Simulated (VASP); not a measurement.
# Be18Al in VASP: further runs

The runs below take Be18Al through single point, with PBEsol.

All numbers are computed with VASP 6.6.1; they aren't measurements. Logs are shortened: lines on timing, memory, paths and dates and some standing lists are left out, and cuts for length are marked.

## (1) The cell of the first run

The cell holds a slab with vacuum, 19 atoms: a = 4.580 Å, b = 6.870 Å, c = 14.588 Å, α = 90.00°, β = 90.00°, γ = 60.00°.

## (2) Single point, PBEsol

Input file INCAR:

```
SYSTEM = Be18Al
PREC = Accurate
ENCUT = 520
EDIFF = 1E-7
ISMEAR = 0
SIGMA = 0.15
LREAL = Auto
LASPH = .TRUE.
NELM = 80
ALGO = Normal
ISIF = 2
LWAVE = .FALSE.
LCHARG = .FALSE.
GGA = PS
NBANDS = 34
```

Input file KPOINTS:

```
regular mesh
0
G
  4 3 1
  0 0 0
```

Input file POSCAR:

```
Be18Al
1.0
    4.5800000000      0.0000000000      0.0000000000
    3.4350000000      5.9495950000      0.0000000000
    0.0000000000      0.0000000000     14.5884300000
Be Al
18 1
Direct
    0.0000000000      0.0000000000      0.0685474722
    0.5000000000      0.0000000000      0.0685474722
    0.0000000420      0.3333332773      0.0685474722
    0.5000000420      0.3333332773      0.0685474722
   -0.0000000420      0.6666667227      0.0685474722
    0.4999999580      0.6666667227      0.0685474722
   -0.1700572670      0.2248559776      0.1928905304
    0.3346023875      0.2244524207      0.1932050262
   -0.1674953610      0.5577539311      0.1956486750
    0.3316017815      0.5565926756      0.1951141418
   -0.1659717613      0.8861798156      0.1918011739
    0.3327971252      0.8892067443      0.1914000341
   -0.0074382009     -0.0018014672      0.3103799381
    0.5035662352     -0.0026376585      0.3127248100
   -0.0006743656      0.3302982808      0.3194293697
    0.4978803417      0.3323179141      0.3213200461
   -0.0014168790      0.6668929566      0.3212603412
    0.4939468322      0.6702115018      0.3216230259
    0.2083203335      1.0296736164      0.4565330882
```

Potentials or basis: VASP PAW PBE potentials, release 64 (Be, Al).

Run with:

```console
> cat potpaw_PBE.64/Be/POTCAR potpaw_PBE.64/Al/POTCAR > POTCAR
> mpirun -np 1 vasp_std > vasp.out
```

OUTCAR:

```text
SYSTEM = Be18Al
   PREC = Accurate
   ENCUT = 520
   EDIFF = 1E-7
   ISMEAR = 0
   LREAL = Auto
   LASPH = .TRUE.
   NELM = 80
   ISIF = 2
   GGA = PS

 ion  position               nearest neighbor table
   1  0.000  0.000  0.069-  12 2.23  11 2.24   7 2.25   5 2.29   3 2.29   6 2.29   4 2.29   2 2.29
                             2 2.29
   2  0.500  0.000  0.069-  12 2.23  11 2.23   8 2.26   6 2.29   4 2.29   3 2.29   5 2.29   1 2.29
                             1 2.29
   3  0.000  0.333  0.069-   7 2.24   8 2.25   9 2.28   1 2.29   2 2.29   4 2.29   4 2.29   6 2.29
                             5 2.29
   4  0.500  0.333  0.069-   7 2.24   8 2.24  10 2.27   2 2.29   1 2.29   3 2.29   3 2.29   5 2.29
                             6 2.29
   5  1.000  0.667  0.069-  11 2.22  10 2.27   9 2.27   1 2.29   2 2.29   6 2.29   6 2.29   4 2.29
                             3 2.29
   6  0.500  0.667  0.069-  12 2.23  10 2.27   9 2.28   2 2.29   1 2.29   5 2.29   5 2.29   3 2.29
                             4 2.29
   7  0.830  0.225  0.193-  13 2.18   4 2.24   3 2.24   1 2.25  15 2.26   8 2.27  10 2.28  16 2.29
                             9 2.29  12 2.30   8 2.31  11 2.32
   8  0.335  0.224  0.193-  14 2.21   4 2.24   3 2.25   2 2.26   7 2.27  16 2.27  15 2.27  10 2.28
                             9 2.29  11 2.31  12 2.31   7 2.31
   9  0.833  0.558  0.196-  17 2.25  15 2.26  11 2.26   5 2.27   6 2.28  18 2.28  10 2.28  12 2.28
[... 4 lines left out ...]
                            12 2.29  17 2.30   8 2.31   7 2.32
  12  0.333  0.889  0.191-  13 2.20  14 2.21   1 2.23   2 2.23   6 2.23   9 2.28  11 2.29  10 2.29
                            11 2.29  18 2.30   7 2.30   8 2.31
  13  0.993  0.998  0.310-  11 2.16   7 2.18  12 2.20  14 2.24  17 2.27  18 2.28  16 2.29  15 2.30
                            14 2.34  19 2.40
  14  0.504  0.997  0.313-  11 2.20   8 2.21  12 2.21  13 2.24  17 2.27  18 2.27  16 2.29  15 2.30
                            13 2.34  19 2.45
  15  0.999  0.330  0.319-   9 2.26   7 2.26   8 2.27  16 2.29  16 2.29  14 2.30  13 2.30  17 2.31
                            18 2.33  19 2.68
  16  0.498  0.332  0.321-   8 2.27  10 2.27  13 2.29  15 2.29   7 2.29  15 2.29  14 2.29  17 2.29
                            18 2.31
  17  0.999  0.667  0.321-   9 2.25  10 2.27  13 2.27  14 2.27  18 2.28  16 2.29  11 2.30  18 2.30
                            15 2.31
  18  0.494  0.670  0.322-  10 2.27  14 2.27   9 2.28  17 2.28  13 2.28  17 2.30  12 2.30  16 2.31
                            15 2.33
  19  0.208  0.030  0.457-  13 2.40  14 2.45  15 2.68

  LATTYP: Found a simple monoclinic cell.
 ALAT       =     4.5800000000
 B/A-ratio  =     3.1852467249
 C/A-ratio  =     1.3228757576
 COS(beta)  =    -0.1889822219

  Lattice vectors:

 A1 = (   4.5800000000,   0.0000000000,   0.0000000000)
 A2 = (   0.0000000000,   0.0000000000, -14.5884300000)
 A3 = (  -1.1450000000,   5.9495950000,   0.0000000000)

Analysis of symmetry for initial positions (statically):
=====================================================================
 Subroutine PRICEL returns:
 Original cell was already a primitive cell.

 Routine SETGRP: Setting up the symmetry group for a
 simple monoclinic supercell.

 Subroutine GETGRP returns: Found  1 space group operations
 (whereof  1 operations were pure point group operations)
 out of a pool of  4 trial point group operations.

The static configuration has the point symmetry C_1 .

Analysis of symmetry for dynamics (positions and initial velocities):
=====================================================================
 Subroutine PRICEL returns:
 Original cell was already a primitive cell.

 Routine SETGRP: Setting up the symmetry group for a
 simple monoclinic supercell.

 Subroutine GETGRP returns: Found  1 space group operations
 (whereof  1 operations were pure point group operations)
 out of a pool of  4 trial point group operations.

The dynamic configuration has the point symmetry C_1 .

 Subroutine INISYM returns: Found  1 space group operations
 (whereof  1 operations are pure point group operations),
 and found     1 'primitive' translations

----------------------------------------------------------------------------------------

                                     Primitive cell

  volume of cell :     397.5222

  direct lattice vectors                    reciprocal lattice vectors
     4.580000000  0.000000000  0.000000000     0.218340611 -0.126059001  0.000000000
     3.435000000  5.949595000  0.000000000     0.000000000  0.168078668  0.000000000
     0.000000000  0.000000000 14.588430000     0.000000000  0.000000000  0.068547472

[... 52 lines left out ...]
 generate k-points for:    4    3    1

 Generating k-lattice:

  Cartesian coordinates                     Fractional coordinates (reciprocal lattice)
     0.054585153 -0.031514750  0.000000000     0.250000000  0.000000000  0.000000000
     0.000000000  0.056026223  0.000000000     0.000000000  0.333333333  0.000000000
     0.000000000  0.000000000  0.068547472     0.000000000  0.000000000  1.000000000

  Length of vectors
     0.063029504  0.056026223  0.068547472

  Shift w.r.t. Gamma in fractional coordinates (k-lattice)
     0.000000000  0.000000000  0.000000000

 Subroutine IBZKPT returns following result:
 ===========================================

 Found      7 irreducible k-points:

 Following reciprocal coordinates:
            Coordinates               Weight
  0.000000  0.000000  0.000000      1.000000
  0.250000  0.000000  0.000000      2.000000
  0.500000  0.000000  0.000000      1.000000
  0.000000  0.333333  0.000000      2.000000
  0.250000  0.333333  0.000000      2.000000
  0.500000  0.333333  0.000000      2.000000
 -0.250000  0.333333  0.000000      2.000000
   k-points           NKPTS =      7   k-points in BZ     NKDIM =      7   number of bands    NBANDS=     34
   number of dos      NEDOS =    301   number of ions     NIONS =     19
   total plane-waves  NPLWV = 209952
   dimension x,y,z NGX =    36 NGY =   54 NGZ =  108
   dimension x,y,z NGXF=    72 NGYF=  108 NGZF=  216
   ions per type =              18   1
   NGX,Y,Z   is equivalent  to a cutoff of  13.07, 13.07, 12.31 a.u.
   NGXF,Y,Z  is equivalent  to a cutoff of  26.13, 26.13, 24.61 a.u.
 SYSTEM =  Be18Al
   PREC   = accura    normal or accurate (medium, high low for compatibility)
   ISTART =      0    job   : 0-new  1-cont  2-samecut
   ICHARG =      2    charge: 1-file 2-atom 10-const
   ISPIN  =      1    spin polarized calculation?
   LNONCOLLINEAR =      F non collinear calculations
   LSORBIT =      F    spin-orbit coupling
   LASPH  =      T    aspherical Exc in radial PAW
   ENCUT  =  520.0 eV  38.22 Ry    6.18 a.u.   8.52 12.77 27.12*2*pi/ulx,y,z
   NELM   =     80;   NELMIN=  2; NELMDL= -5     # of ELM steps
   EDIFF  = 0.1E-06   stopping-criterion for ELM
   LREAL  =      T    real-space projection
   EDIFFG = 0.1E-05   stopping-criterion for IOM
   NSW    =      0    number of steps for IOM
   IBRION =     -1    ionic relax: 0-MD 1-quasi-New 2-CG
   NFREE  =      0    steps in history (QN), initial steepest desc. (CG)
   ISIF   =      2    stress and relaxation
   ISYM   =      2    0-nonsym 1-usesym 2-fastsym
   POTIM  = 0.5000    time-step for ionic-motion
   TEBEG  =    0.0;   TEEND  =   0.0 temperature during run
   PSTRESS=    0.0 pullay stress
   NELECT =      39.0000    total number of electrons
   NUPDOWN=      -1.0000    fix difference up-down
   EMIN   =  10.00;   EMAX   =-10.00  energy-range for DOS
   EFERMI =   0.00;   METHOD = LEGACY
   ISMEAR =     0;   SIGMA  =   0.15  broadening in eV -4-tet -1-fermi 0-gaus
   EFERMI_NEDOS =   21; number of points for ismear=-14 and -15
   IALGO  =     38    algorithm
   IMIX   =      4    mixing-type and parameters
     AMIX     =   0.40;   BMIX     =  1.00
     AMIX_MAG =   1.60;   BMIX_MAG =  1.00
  volume/ion in A,a.u.               =      20.92       141.19
  Fermi-wavevector in a.u.,A,eV,Ry     =   0.755050  1.426838  7.756695  0.570101
  Thomas-Fermi vector in A             =   1.852857
   LORBIT       =      0    0 simple, 1 ext, 2 COOP (PROOUT), +10 PAW based schemes
   GGA     = PS    functional components
   LHFCALC =     F    Hartree Fock is set to
   AEXX    =    0.0000 exact exchange contribution
   IVDW    =     0    specifies the selected vdW correction
   LEPSILON=     F    determine dielectric tensor
   LRPA    =     F    only Hartree local field effects (RPA)
 non-spin polarized calculation
 Gauss-broadening in eV      SIGMA  =   0.15
  energy-cutoff  :      520.00
  volume of cell :      397.52
 maximum number of plane-waves:     10728
 NGX is ok and might be reduce to    36
   NGX = 17   NGY = 25   NGZ = 55

 number of electron      39.0000000 magnetization

 Free energy of the ion-electron system (eV)
  ---------------------------------------------------
  ext. energy  EPLUGINS =         0.00000000
  ---------------------------------------------------
  free energy    TOTEN  =       -68.76303237 eV

  energy without entropy =      -68.69348673  energy(sigma->0) =      -68.72825955

 E-fermi :  -0.2463     XC(G=0):  -5.8517

 val. band max:       -0.3194581619   @ k =   0.2500   0.0000   0.0000
 cond. band min:      -0.2452089663   @ k =   0.5000   0.0000   0.0000
 fundamental gap:      0.0742491956
 Fermi energy:        -0.2462905566

 k-point     1 :       0.0000    0.0000    0.0000
  band No.  band energies     occupation
      1      -9.8996      2.00000
      2      -7.8935      2.00000
      3      -6.7595      2.00000
      4      -6.7371      2.00000
      5      -5.6064      2.00000
      6      -4.6963      2.00000
[... 227 lines left out ...]
     30       3.9157      0.00000
     31       4.2844      0.00000
 [bands above 31 left out]

------------------------ aborting loop because EDIFF is reached ----------------------------------------

  FORCE on cell =-STRESS in cart. coord.  units (eV):
  Direction    XX          YY          ZZ          XY          YZ          ZX
  --------------------------------------------------------------------------------------
  -------------------------------------------------------------------------------------
  Total      -13.0235488    -15.4071019      0.2643690      1.1679311      0.1360353      0.0423977
  in kB      -52.4902313    -62.0969256      1.0655151      4.7072403      0.5482778      0.1708801
  external PRESSURE =     -37.8405472 kB  Pullay stress =       0.0000000 kB

 VOLUME and BASIS-vectors are now :
 -----------------------------------------------------------------------------
  energy-cutoff  :      520.00
  volume of cell :      397.52
      direct lattice vectors                 reciprocal lattice vectors
     4.580000000  0.000000000  0.000000000     0.218340611 -0.126059001  0.000000000
     3.435000000  5.949595000  0.000000000     0.000000000  0.168078668  0.000000000
     0.000000000  0.000000000 14.588430000     0.000000000  0.000000000  0.068547472

 POSITION                                       TOTAL-FORCE (eV/Angst)
 -----------------------------------------------------------------------------------
      0.00000      0.00000      1.00000        -0.083115      0.059817     -0.018304
      2.29000      0.00000      1.00000         0.058899      0.004518     -0.043669
      1.14500      1.98320      1.00000        -0.010178      0.069760     -0.056570
      3.43500      1.98320      1.00000         0.027456      0.014033      0.008316
      6.87000      3.96640      1.00000        -0.012902     -0.057935      0.054622
      4.58000      3.96640      1.00000         0.013430     -0.108441     -0.024614
[... 11 lines left out ...]
      4.56445      3.98749      4.69197        -0.001161      0.006572      0.020585
      1.05604      0.17655      6.66010         0.006185      0.031178     -0.010135
 -----------------------------------------------------------------------------------
    total drift:                               -0.000739      0.001650     -0.003526

  FREE ENERGIE OF THE ION-ELECTRON SYSTEM (eV)
  ---------------------------------------------------
  free  energy   TOTEN  =       -68.7630323736 eV

  energy  without entropy=      -68.6934867285  energy(sigma->0) =      -68.72825955
```

Run time: 3.1 min. Hardware: 1 thread of Intel Xeon Platinum 8175M at 2.50GHz (Skylake/Cascade Lake), shared host; peak memory 0.46 GiB.

Results:

- Free energy: -68.7630 eV
- Largest force: 0.112 eV/Å
- Band gap on the k mesh: zero (an odd number of electrons rules out a gap without spin polarisation)

Forces in eV/Å, atoms in the order of the input:
```
Be  -0.083  0.060 -0.018
Be   0.059  0.005 -0.044
Be  -0.010  0.070 -0.057
Be   0.027  0.014  0.008
Be  -0.013 -0.058  0.055
Be   0.013 -0.108 -0.025
Be  -0.006 -0.017  0.000
Be   0.005  0.012 -0.008
Be  -0.009  0.007 -0.002
Be   0.007 -0.001  0.011
Be   0.011  0.003 -0.001
Be  -0.010 -0.008 -0.005
Be   0.003 -0.008  0.025
Be  -0.004 -0.012  0.016
Be  -0.001  0.011  0.009
Be   0.006 -0.003  0.018
Be  -0.001 -0.003  0.007
Be  -0.001  0.007  0.021
Al   0.006  0.031 -0.010
```

Caveat: the k points lie up to 0.38 Å⁻¹ apart, too coarse for converged energies and pressures of a metal; there is no dipole correction, which matters where the two faces differ; the PAW data sets were made with another functional, which shifts forces and pressure a little.

## (3) Single point, PBEsol

Input file INCAR:

```
  ALGO = Normal
  EDIFF = 1E-7
  ENCUT = 520
  GGA = PS
  ISIF = 2
  ISMEAR = 0
  LASPH = True
  LCHARG = False
  LREAL = Auto
  LWAVE = False
  NBANDS = 34
  NELM = 80
  PREC = Accurate
  SIGMA = 0.15
```

Input file KPOINTS:

```
k-points
0
Gamma
  4 3 1
```

Input file POSCAR:

```
Be18Al
1.0
    4.5800000000      0.0000000000      0.0000000000
    3.4350000000      5.9495950000      0.0000000000
    0.0000000000      0.0000000000     14.5884300000
Be Al
18 1
Direct
    0.0000000000      0.0000000000      0.0685474722
    0.5000000000      0.0000000000      0.0685474722
    0.0000000420      0.3333332773      0.0685474722
    0.5000000420      0.3333332773      0.0685474722
   -0.0000000420      0.6666667227      0.0685474722
    0.4999999580      0.6666667227      0.0685474722
   -0.1676345572      0.2203264256      0.1930788988
    0.3348581707      0.2254563546      0.1928289747
   -0.1717568021      0.5615889821      0.1941058085
    0.3345507201      0.5548127225      0.1957332626
   -0.1634121840      0.8881705393      0.1923078083
    0.3312252345      0.8885369508      0.1911688921
   -0.0027453159     -0.0036743678      0.3135926895
    0.5031917469     -0.0044376130      0.3128322924
   -0.0071627930      0.3376374358      0.3135597182
    0.4989861722      0.3304367776      0.3224359989
   -0.0004940804      0.6647158336      0.3200914012
    0.4942940470      0.6694949824      0.3218312731
    0.1716613451      1.1137348004      0.4551746830
```

Potentials or basis: VASP PAW PBE potentials, release 64 (Be, Al).

Run with:

```console
> cat potpaw_PBE.64/Be/POTCAR potpaw_PBE.64/Al/POTCAR > POTCAR
> mpirun -np 1 vasp_std > vasp.out
```

It took 3.2 min on 1 thread of Intel Xeon Platinum 8175M at 2.50GHz (Skylake/Cascade Lake), shared host; peak memory 0.47 GiB.

It converged, with:

* Free energy: -68.7777 eV
* Largest force: 0.098 eV/Å
* Band gap on the k mesh: zero (an odd number of electrons rules out a gap without spin polarisation)

Forces in eV/Å, atoms in the order of the input:
```
Be  -0.069  0.051 -0.030
Be   0.055  0.015 -0.031
Be  -0.046  0.058 -0.049
Be   0.072  0.013 -0.017
Be   0.036 -0.047  0.066
Be  -0.034 -0.091 -0.002
Be   0.002  0.010 -0.008
Be  -0.014  0.001 -0.003
Be  -0.006 -0.013 -0.009
Be   0.006 -0.003 -0.019
Be  -0.010 -0.014  0.014
Be  -0.002 -0.007  0.001
Be   0.004  0.006  0.030
Be   0.004 -0.001  0.014
Be  -0.009  0.007  0.027
Be   0.007 -0.010  0.019
Be   0.005  0.005  0.008
Be   0.002  0.014 -0.010
Al  -0.002  0.007  0.000
```

Levels at points of the mesh, in eV from the Fermi level:
```tsv
k point	band 16	band 17	band 18	band 19	band 20	band 21	band 22	band 23	band 24	band 25
(0.00, 0.00, 0.00)	-1.42	-1.24	-0.60	-0.32	-0.22	1.04	1.53	2.00	2.68	3.13
(0.50, 0.00, 0.00)	-0.77	-0.67	-0.25	-0.06	0.11	0.49	0.56	1.13	2.07	2.24
```

Caveat: the k points lie up to 0.38 Å⁻¹ apart, too coarse for converged energies and pressures of a metal; there is no dipole correction, which matters where the two faces differ; the PAW data sets were made with another functional, which shifts forces and pressure a little.

The gap in the log of VASP goes by the Fermi energy; the results here count the filled bands.